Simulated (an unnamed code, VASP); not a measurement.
# SnSeS (1T-SnSSe 4 layers, AA) in two plane-wave programs, part 2 of 2

Aim: how closely do two programs agree when they are given the same cell, functional and k mesh? Of the first pair: The structure shown is the start of the unnamed-code relaxation below; VASP solves that cell, so the two are compared at the walk's first step.

VASP 6.6.1 and the unnamed code.

So far: Starting point; the unnamed code: relaxation, PBE with D3(BJ).

## (3) VASP: single point, PBE with D3(BJ), start cell, pair 1

Level of this step: PBE with D3(BJ); plane waves and PAW (Se, Sn_d, S) (VASP).

The same cell, functional, mesh and smearing now go to VASP, with its own data sets.

Lines of VASP's logs that name or quote its potential files are left out.

INCAR reads:

```
SYSTEM = SnSeS
PREC = Accurate
ENCUT = 400
EDIFF = 1E-06
NELM = 120
ISMEAR = -1
SIGMA = 0.05
LREAL = .FALSE.
ALGO = Normal
GGA = PE
IVDW = 12
NBANDS = 64
LORBIT = 11
LWAVE = .FALSE.
LCHARG = .FALSE.
ISIF = 2
LDIPOL = .TRUE.
IDIPOL = 3
DIPOL = 0.5 0.5 0.501
LVHAR = .TRUE.
LASPH = .TRUE.
GGA_COMPAT = .FALSE.
EFERMI = MIDGAP
NELMDL = -8
KPAR = 2
```

POSCAR reads:

```
SnSeS
1.0
    3.7850000000      0.0000000000      0.0000000000
   -1.8925000000      3.2779060000      0.0000000000
    0.0000000000      0.0000000000     65.6414840000
Se Sn S
4 4 4
Direct
    0.6666666158      0.3333332316      0.3679075872
    0.6666666158      0.3333332316      0.4455699234
    0.6666666158      0.3333332316      0.5232322596
    0.6666666158      0.3333332316      0.6008945959
    0.0000000000      0.0000000000      0.3854794630
    0.0000000000      0.0000000000      0.4631417992
    0.0000000000      0.0000000000      0.5408041354
    0.0000000000      0.0000000000      0.6184664716
    0.3333333842      0.6666667684      0.3991054041
    0.3333333842      0.6666667684      0.4767677404
    0.3333333842      0.6666667684      0.5544300766
    0.3333333842      0.6666667684      0.6320924128
```

KPOINTS reads:

```
Automatic mesh
0
Gamma
12 12 1
0 0 0
```

Potentials, in the order of the species: Se, Sn_d and S (PBE family, release 64).

The run is started by

```console
$ mpirun -np 2 vasp_std
```

Numbers of over 12 decimals in the logs are rounded to 6 here.

Log:

```text
[banner, memory and clock lines left out]
running    2 mpi-ranks, on    1 nodes
 distrk:  each k-point on    1 cores,    2 groups
 distr:  one band on    1 cores,    1 groups

 POSCAR found type information on POSCAR SeSnS
 POSCAR found :  3 types and      12 ions
 LDA part: xc-table for (Slater+PW92), standard interpolation
|                                                                             |
|           W    W    AA    RRRRR   N    N  II  N    N   GGGG   !!!           |
|           W    W   A  A   R    R  NN   N  II  NN   N  G    G  !!!           |
|           W    W  A    A  R    R  N N  N  II  N N  N  G       !!!           |
|           W WW W  AAAAAA  RRRRR   N  N N  II  N  N N  G  GGG   !            |
|           WW  WW  A    A  R   R   N   NN  II  N   NN  G    G                |
|           W    W  A    A  R    R  N    N  II  N    N   GGGG   !!!           |
|                                                                             |
|     One of the lattice vectors is very long (>50 A), but AMIN is rather     |
|     large. This can spoil convergence since charge sloshing might occur     |
|     along the long lattice vector. If problems with convergence are         |
|     observed, try to decrease AMIN to a smaller value (e.g. 0.01).          |
|     Note: This warning only applies if the self-consistency cycle is        |
|     used.                                                                   |
|                                                                             |

 POSCAR, INCAR and KPOINTS ok, starting setup
 FFT: planning ... GRIDC
 FFT: planning ... GRID_SOFT
 FFT: planning ... GRID
 WAVECAR not read
 entering main loop
       N       E                     dE             d eps       ncg     rms          rms(c)
DAV:   1     0.912855664490E+03    0.91286E+03   -0.40354E+04  2928   0.119E+03
DAV:   2     0.865397772334E+02   -0.82632E+03   -0.80694E+03  2984   0.301E+02
DAV:   3    -0.354983831949E+02   -0.12204E+03   -0.12031E+03  2944   0.146E+02
DAV:   4    -0.412693917636E+02   -0.57710E+01   -0.57364E+01  2952   0.357E+01
DAV:   5    -0.414879787654E+02   -0.21859E+00   -0.21842E+00  3480   0.639E+00
DAV:   6    -0.414935030423E+02   -0.55243E-02   -0.55234E-02  3472   0.908E-01
DAV:   7    -0.414937080762E+02   -0.20503E-03   -0.20502E-03  3584   0.164E-01
DAV:   8    -0.414937159106E+02   -0.78344E-05   -0.78342E-05  3488   0.293E-02    0.225E+01
DAV:   9    -0.391661850114E+02    0.23275E+01   -0.37794E+00  3416   0.148E+01    0.142E+01
DAV:  10    -0.389972522936E+02    0.16893E+00   -0.35884E+00  3464   0.835E+00    0.268E+00
DAV:  11    -0.388859842207E+02    0.11127E+00   -0.76132E-01  3136   0.619E+00    0.153E+00
DAV:  12    -0.388908547273E+02   -0.48705E-02   -0.48207E-02  3072   0.108E+00    0.624E-01
DAV:  13    -0.388902835447E+02    0.57118E-03   -0.33566E-03  3256   0.386E-01    0.398E-01
DAV:  14    -0.388903626167E+02   -0.79072E-04   -0.14430E-03  2864   0.179E-01    0.150E-01
[...]
DAV:  21    -0.388906113190E+02   -0.43131E-04   -0.12708E-06  2008   0.292E-03    0.190E-03
DAV:  22    -0.388906512187E+02   -0.39900E-04   -0.24678E-06  2040   0.287E-03    0.345E-03
DAV:  23    -0.388906613676E+02   -0.10149E-04   -0.21649E-07  1784   0.141E-03    0.295E-03
DAV:  24    -0.388906730019E+02   -0.11634E-04   -0.57202E-07  1856   0.133E-03    0.184E-03
DAV:  25    -0.388906763990E+02   -0.33971E-05   -0.62570E-08  1712   0.901E-04    0.578E-04
DAV:  26    -0.388906786899E+02   -0.22909E-05   -0.25399E-08  1640   0.592E-04    0.264E-04
DAV:  27    -0.388906811232E+02   -0.24333E-05   -0.24644E-08  1664   0.591E-04    0.285E-04
DAV:  28    -0.388906818702E+02   -0.74696E-06   -0.66891E-09  1640   0.364E-04
   1 F= -.43172916E+02 E0= -.43172893E+02  d E =-.452859E-04
```

Hardware: 2 MPI ranks of AMD EPYC 9R45 (Zen 5), shared host.

From OUTCAR (step 3):

```text
ion  position               nearest neighbor table
   1  0.667  0.333  0.368-   5 2.47   5 2.47   5 2.47
   2  0.667  0.333  0.446-   6 2.47   6 2.47   6 2.47
   3  0.667  0.333  0.523-   7 2.47   7 2.47   7 2.47
   4  0.667  0.333  0.601-   8 2.47   8 2.47   8 2.47
   5  0.000  0.000  0.385-   9 2.36   9 2.36   9 2.36   1 2.47   1 2.47   1 2.47
   6  0.000  0.000  0.463-  10 2.36  10 2.36  10 2.36   2 2.47   2 2.47   2 2.47
   7  0.000  0.000  0.541-  11 2.36  11 2.36  11 2.36   3 2.47   3 2.47   3 2.47
   8  0.000  0.000  0.618-  12 2.36  12 2.36  12 2.36   4 2.47   4 2.47   4 2.47
   9  0.333  0.667  0.399-   5 2.36   5 2.36   5 2.36
  10  0.333  0.667  0.477-   6 2.36   6 2.36   6 2.36
  11  0.333  0.667  0.554-   7 2.36   7 2.36   7 2.36
  12  0.333  0.667  0.632-   8 2.36   8 2.36   8 2.36

  LATTYP: Found a hexagonal cell.
 ALAT       =     3.7850000000
 C/A-ratio  =    17.3425321004

 Subroutine GETGRP returns: Found  6 space group operations
 (whereof  6 operations were pure point group operations)

The static configuration has the point symmetry C_3v.

 Found     19 irreducible k-points:

   k-points           NKPTS =     19   k-points in BZ     NKDIM =     19   number of bands    NBANDS=     64

   dimension x,y,z NGX =    28 NGY =   28 NGZ =  432
   dimension x,y,z NGXF=    56 NGYF=   56 NGZF=  864

   ENCUT  =  400.0 eV  29.40 Ry    5.42 a.u.   6.17  6.17107.04*2*pi/ulx,y,z

   NELECT =     104.0000    total number of electrons

 k-points in reciprocal lattice and weights: Automatic mesh
   0.00000000  0.00000000  0.00000000       0.007
   0.08333333  0.00000000  0.00000000       0.042
   0.16666667  0.00000000  0.00000000       0.042
   0.25000000  0.00000000  0.00000000       0.042
   0.33333333  0.00000000  0.00000000       0.042
   0.41666667  0.00000000  0.00000000       0.042
   0.50000000  0.00000000  0.00000000       0.021
   0.08333333  0.08333333  0.00000000       0.042
   0.16666667  0.08333333  0.00000000       0.083
[...]
0.33333333  0.25000000  0.00000000       0.083
   0.33333333  0.33333333  0.00000000       0.014

 dipolmoment           0.000000      0.000000     -0.037707 electrons x Angstroem

 average (electrostatic) potential at core
       1 -59.4195       2 -59.5628       3 -59.6862       4 -59.8073       5-108.9534
       6-109.0855       7-109.2084       8-109.3321       9 -93.0003      10 -93.1277
      11 -93.2504      12 -93.3718

 E-fermi :  -1.3631

 k-point     1 :       0.0000    0.0000    0.0000
  band No.  band energies     occupation
    ...
     48      -3.4911      2.00000
     49      -3.4911      2.00000
     50      -3.3473      2.00000
     51      -2.8992      2.00000
     52      -2.5260      2.00000
     53      -1.0846      0.00759
     54      -0.8878      0.00015
     55      -0.7067      0.00000
     56      -0.4926      0.00000
     57       0.6973      0.00000
    ...

 k-point     2 :       0.0833    0.0000    0.0000
  band No.  band energies     occupation
    ...
     48      -3.2064      2.00000
     49      -3.1908      2.00000
     50      -2.8371      2.00000
     51      -2.4849      2.00000
     52      -2.1674      2.00000
     53      -0.5760      0.00000
     54      -0.4212      0.00000
     55      -0.3055      0.00000
     56      -0.1626      0.00000
     57       0.8722      0.00000
    ...

 k-point     3 :       0.1667    0.0000    0.0000
  band No.  band energies     occupation
    ...
     48      -2.8787      2.00000
     49      -2.8063      2.00000
     50      -2.5004      2.00000
     51      -2.1502      2.00000
     52      -1.8513      1.99988
     53      -0.0404      0.00000
     54       0.0858      0.00000
     55       0.2122      0.00000
     56       0.3704      0.00000
     57       1.1069      0.00000
    ...

 Edisp (eV)   -4.28223

  Total      56.34685    56.34685    41.27565     0.00000     0.00000    -0.00000
  in kB     110.85096   110.85095    81.20144     0.00000     0.00000    -0.00000
  external pressure =      100.97 kB  Pullay stress =        0.00 kB

  energy-cutoff  :      400.00
  volume of cell :      814.41
      direct lattice vectors                 reciprocal lattice vectors
     3.785000000  0.000000000  0.000000000     0.264200793  0.152536406  0.000000000
    -1.892500000  3.277906000  0.000000000     0.000000000  0.305072812  0.000000000
     0.000000000  0.000000000 65.641484000     0.000000000  0.000000000  0.015234269

 POSITION                                       TOTAL-FORCE (eV/Angst)
 -----------------------------------------------------------------------------------
      1.89250      1.09263     24.15000         0.000000     -0.000000     -5.168035
      1.89250      1.09263     29.24787         0.000000     -0.000000     -5.129405
      1.89250      1.09263     34.34574        -0.000000     -0.000000     -5.135726
      1.89250      1.09263     39.44361         0.000000      0.000000     -5.162422
      0.00000      0.00000     25.30344         0.000000     -0.000000      0.147129
      0.00000      0.00000     30.40132         0.000000     -0.000000      0.115813
      0.00000      0.00000     35.49919         0.000000     -0.000000      0.109797
      0.00000      0.00000     40.59706         0.000000     -0.000000      0.048142
      0.00000      2.18527     26.19787         0.000000     -0.000000      5.045819
      0.00000      2.18527     31.29574         0.000000     -0.000000      5.022014
      0.00000      2.18527     36.39361        -0.000000     -0.000000      5.016662
      0.00000      2.18527     41.49148         0.000000      0.000000      5.090213
 -----------------------------------------------------------------------------------
    total drift:                               -0.000002     -0.000197     -0.005302

  FREE ENERGIE OF THE ION-ELECTRON SYSTEM (eV)
  ---------------------------------------------------
  free  energy   TOTEN  =       -43.1729160828 eV

  energy  without entropy=      -43.1728707969  energy(sigma->0) =      -43.17289344

 vacuum level on the upper side and lower side of the slab         3.473         4.022

 total charge
# of ion       s       p       d       tot
------------------------------------------
    1        1.478   2.510   0.052   4.040
    2        1.480   2.510   0.054   4.044
    3        1.480   2.510   0.054   4.044
    4        1.480   2.511   0.053   4.044
    5        1.035   1.328  10.297  12.660
    6        1.035   1.330  10.297  12.662
    7        1.035   1.330  10.297  12.662
    8        1.035   1.328  10.297  12.661
    9        1.360   2.500   0.000   3.860
   10        1.361   2.499   0.000   3.860
   11        1.361   2.499   0.000   3.860
   12        1.359   2.500   0.000   3.860
--------------------------------------------------
tot         15.498  25.357  41.401  82.256

[... 3 further parts left out ...]
```

## (4) Side by side

Known differences besides the potentials themselves: the unnamed code cuts the interaction across the vacuum, VASP repeats the sheet with a dipole correction (LDIPOL); the data sets hold 144 valence electrons in the unnamed code (on its default PAW (the set named soft_2) files) and 104 in VASP; the cutoff is 420 eV in the unnamed code and 400 eV in VASP. Total energies have different zeros and are not compared.

Forces on 10 of the 12 atoms, those with the largest forces and the largest differences (eV/Å; atoms numbered as in POSCAR):

```tsv
atom	unnamed code x, y, z	VASP x, y, z
Se1	0.000, 0.000, -5.151	0.000, 0.000, -5.168
Se2	0.000, 0.000, -5.112	0.000, 0.000, -5.129
Se3	0.000, 0.000, -5.119	0.000, 0.000, -5.136
Se4	0.000, 0.000, -5.146	0.000, 0.000, -5.162
Sn6	0.000, 0.000, 0.094	0.000, 0.000, 0.116
Sn7	0.000, 0.000, 0.089	0.000, 0.000, 0.110
Sn8	0.000, 0.000, 0.026	0.000, 0.000, 0.048
S9	0.000, 0.000, 5.050	0.000, 0.000, 5.046
S10	0.000, 0.000, 5.027	0.000, 0.000, 5.022
S12	0.000, 0.000, 5.095	0.000, 0.000, 5.090
```

The forces differ by 9.3 meV/Å r.m.s., which is 0.4 % of the r.m.s. force of 2.403 eV/Å (both taken over all components). Where the cell holds vacuum, a pressure given here is an average over it and none of the material.

## (5) the unnamed code: relaxation, PBE with D3(BJ)

This run makes the geometry at which the two programs are then compared.

The structure compared here is the end of the unnamed-code relaxation.

This is the run of step 2 again, met here at its other cell.

## (6) VASP: single point, PBE with D3(BJ), relaxed cell, pair 2

The same cell, functional, mesh and smearing now go to VASP, with its own data sets.

INCAR is that of step 3.

POSCAR reads:

```
SnSeS
1.0
    3.7521166235      0.0000000000      0.0000000000
   -1.8760583117      3.2494283139      0.0000000000
    0.0000000000      0.0000000000     65.6414840790
Se Sn S
4 4 4
Direct
    0.6666666667      0.3333333333      0.3416906788
    0.6666666667      0.3333333333      0.4317993023
    0.6666666667      0.3333333333      0.5219211106
    0.6666666667      0.3333333333      0.6119423013
    0.0000000000      0.0000000000      0.3663260682
    0.0000000000      0.0000000000      0.4563840864
    0.0000000000      0.0000000000      0.5465047911
    0.0000000000      0.0000000000      0.6365569680
    0.3333333333      0.6666666667      0.3885808790
    0.3333333333      0.6666666667      0.4786270244
    0.3333333333      0.6666666667      0.5687494625
    0.3333333333      0.6666666667      0.6588091853
```

KPOINTS is that of step 3.

The run is started by

```console
$ mpirun -np 2 vasp_std
```

Log:

```text
[banner, memory and clock lines left out]
running    2 mpi-ranks, on    1 nodes
[...]
LDA part: xc-table for (Slater+PW92), standard interpolation
 [... a notice as in an earlier step ...]

 POSCAR, INCAR and KPOINTS ok, starting setup
[...]
entering main loop
       N       E                     dE             d eps       ncg     rms          rms(c)
DAV:   1     0.859912360927E+03    0.85991E+03   -0.39892E+04  2920   0.119E+03
DAV:   2     0.678136575477E+02   -0.79210E+03   -0.77328E+03  2976   0.299E+02
DAV:   3    -0.455170003962E+02   -0.11333E+03   -0.11193E+03  2920   0.139E+02
DAV:   4    -0.511299166611E+02   -0.56129E+01   -0.55771E+01  2944   0.347E+01
[...]
DAV:  27    -0.498006319633E+02   -0.30652E-05   -0.61599E-08  1712   0.614E-04    0.521E-04
DAV:  28    -0.498006334269E+02   -0.14637E-05   -0.23228E-08  1712   0.589E-04    0.165E-04
DAV:  29    -0.498006342300E+02   -0.80313E-06   -0.84146E-09  1672   0.290E-04
   1 F= -.53629334E+02 E0= -.53629120E+02  d E =-.428339E-03
```

Hardware: 2 MPI ranks of AMD EPYC 9R45 (Zen 5), shared host.

OUTCAR, selected parts (step 6):

```text
 Edisp (eV)   -3.82870

  Total      -0.09939    -0.09939    -0.02947    -0.00000     0.00000    -0.00000
  in kB      -0.19897    -0.19897    -0.05899    -0.00000     0.00000    -0.00000
  external pressure =       -0.15 kB  Pullay stress =        0.00 kB

 POSITION                                       TOTAL-FORCE (eV/Angst)
 -----------------------------------------------------------------------------------
      1.87606      1.08314     22.42908         0.000000     -0.000000     -0.011146
      1.87606      1.08314     28.34395        -0.000000      0.000000     -0.011504
      1.87606      1.08314     34.25968         0.000000     -0.000000     -0.011874
      1.87606      1.08314     40.16880         0.000000      0.000000     -0.011537
      0.00000      0.00000     24.04619        -0.000000     -0.000000      0.013572
      0.00000      0.00000     29.95773        -0.000000     -0.000000      0.013408
      0.00000      0.00000     35.87339         0.000000     -0.000000      0.014178
      0.00000      0.00000     41.78454         0.000000     -0.000000      0.013768
     -0.00000      2.16629     25.50703        -0.000000     -0.000000     -0.002265
     -0.00000      2.16629     31.41779        -0.000000     -0.000000     -0.002625
     -0.00000      2.16629     37.33356        -0.000000     -0.000000     -0.003131
     -0.00000      2.16629     43.24521        -0.000000      0.000000     -0.000843
 -----------------------------------------------------------------------------------
    total drift:                               -0.000001     -0.000001     -0.002413

  FREE ENERGIE OF THE ION-ELECTRON SYSTEM (eV)
  ---------------------------------------------------
  free  energy   TOTEN  =       -53.6293344165 eV

  energy  without entropy=      -53.6289060772  energy(sigma->0) =      -53.62912025

[... 1 part as in an earlier step ...]

[... 2 further parts left out ...]
[key lines of the parts left out:]
E-fermi :  -1.8105
```

## (7) Differences

What differs besides the data sets and the points named for the pairs above, as far as they apply: the data sets hold 144 valence electrons in the unnamed code (on its default PAW (the set named soft_2) files) and 104 in VASP. Total energies have different zeros and are not compared.

The two programs side by side:

```tsv
quantity	unnamed code	VASP	difference
gap on the k mesh (eV)	0.465	0.493	-0.028
```

The largest component of a force difference here is 13 meV/Å. A gap on the mesh is an upper bound, since the band edges may lie between its points. Where the cell holds vacuum, a pressure given here is an average over it and none of the material.

## (8) What came out

```
r.m.s. force difference (single point, PBE with D3(BJ), start cell, pair 1)           : 0.39 % of the r.m.s. force
difference in gap on the k mesh (single point, PBE with D3(BJ), relaxed cell, pair 2) : -0.028 eV
```

**Reading.** The difference in gap on the k mesh is -0.028 eV (single point, PBE with D3(BJ), relaxed cell, pair 2), within the 0.08 eV picked in this series as the mark of a large difference. The data sets hold unlike numbers of valence electrons (144 in the unnamed code and 104 in VASP), so part of the differences may come from the potentials. Such differences can come from data sets, numerical settings and the points named under the comparisons, not from the functional's error against experiment.

[Lines on the potential files, build, host, timing and source positions are cut from VASP's logs without a mark.]

[Logs are printed without paths, hosts, clocks, repeated set-up lines and the standing remarks that a program may print on its own settings, such as how far it seeks lower states.]

[Hosts, paths, dates, database ids (printed as entryN), source tags and the programs' standing remarks are cut or masked in the printed files.]

[VASP runs that did not converge can be left out without a line of their own.]
